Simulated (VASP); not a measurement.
A 71-atom supercell of AlN (wurtzite) holds Zr on the Al site with a neighbouring N vacancy in charge state -2. It is relaxed twice, with the total moment held at 0 and at 2 μB. The numbers are results of PBE GGA, VASP's PBE PAW potentials (set 64) (plane waves; VASP), not measurements. Settings: PREC = Normal, LREAL = Auto, ISYM = 0, NELECT = 294.0, EDIFF = 1E-5, 400 eV cut-off, 1×1×1 Γ-centred mesh, Gaussian smearing of 0.050 eV, potentials Al N Zr_sv.

The cell is charged, with a uniform compensating background. The supercell is sampled at Γ alone, which is coarse: total energies, pressure and levels can be off, energies of defects by several tenths of an eV.

Task: Which spin state lies lower, and by how much?

Result: The state with 0 μB lies lower, by 0.26 eV.

The cell is a supercell with a defect, built from AlN (wurtzite).
